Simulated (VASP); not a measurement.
**VWF4: single point with PBEsol+U**

Crystal: VWF4.

```
V W F
1.0
     5.60508    0.00000    0.03774
     0.00000    5.63169    0.00000
    -0.02531    0.00000    4.28162
V W F
2 2 8
Cartesian
  2.7962 3.4358 1.0893
  2.7836 2.1959 3.2301
  -0.0063 0.6832 1.0704
  -0.0190 4.9484 3.2112
  1.3378 2.0870 1.7757
  4.2546 2.0870 0.4028
  4.2419 3.5447 2.5437
  1.3252 3.5447 3.9165
  1.5654 4.9466 1.8451
  4.0270 4.9466 0.3334
  4.0143 0.6851 2.4743
  1.5528 0.6851 3.9859
```

The cell was built by a generator and needn't be a form met in nature.

```yaml
Program: VASP 6.6.1
Task: single point
Functional: PBEsol
Potentials_or_basis: VASP PAW PBE potentials, release 64 (V_sv, W_sv, F)
Cutoff: 520 eV
k_mesh: 4 × 3 × 4
Occupations: fermi-dirac, width 0.1 eV
Spin: no spin polarisation
Hubbard_terms: V d U = 2.65 eV
```

```
Pressure               : 1.8 GPa
Largest force          : 0.151 eV/Å
Band gap on the k mesh : none (metal or under the smearing width)
```

Forces on the atoms (eV/Å):
```
V    0.000  0.081  0.000
V    0.000 -0.081  0.000
W    0.000 -0.087  0.000
W    0.000  0.087  0.000
F   -0.012  0.058  0.001
F    0.012  0.058 -0.001
F    0.012 -0.058 -0.001
F   -0.012 -0.058  0.001
F    0.144 -0.017 -0.040
F   -0.144 -0.017  0.040
F   -0.144  0.017  0.040
F    0.144  0.017 -0.040
```

Stress tensor (GPa, compression positive):
```
2.58 0.00 0.19
0.00 1.11 0.00
0.19 0.00 1.60
```

Levels at points of the mesh, in eV from the Fermi level:
```
           k point  band 52  band 53  band 54  band 55  band 56  band 57  band 58  band 59
(0.00, 0.00, 0.00)    -1.21    -1.15    -1.07     0.23     0.38     0.59     0.62     0.96
(0.50, 0.00, 0.00)    -1.26    -0.93    -0.92     0.25     0.28     0.70     0.73     0.85
(0.00, 0.00, 0.50)    -1.69    -1.06    -1.06     0.10     0.10     0.90     0.90     1.17
(0.50, 0.00, 0.50)    -1.59    -0.81    -0.81    -0.30    -0.30     1.30     1.30     1.44
```

Eigenvalues of the final occupation matrices:
| site | spin | trace | eigenvalues |
| --- | --- | --- | --- |
| site 1 d | 1 | 1.61 | 0.09 0.10 0.42 0.48 0.52 |
| site 1 d | 2 | 1.61 | 0.09 0.10 0.42 0.48 0.52 |
| site 2 d | 1 | 1.61 | 0.09 0.10 0.42 0.48 0.52 |
| site 2 d | 2 | 1.61 | 0.09 0.10 0.42 0.48 0.52 |

Run time: 3.9 min on 1 thread of Intel(R) Xeon(R) Platinum 8488C (Sapphire Rapids), with other jobs on the host, peak memory 0.3 GiB.

Caveat: the k mesh is coarse (spacing up to 0.37 Å⁻¹), so the values aren't converged; the PAW data sets were made with another functional, which shifts forces and pressure a little; the run has no spin polarisation; U without spin polarisation on a metal has little footing. The run has no spin-orbit coupling, so splittings on W are missing.
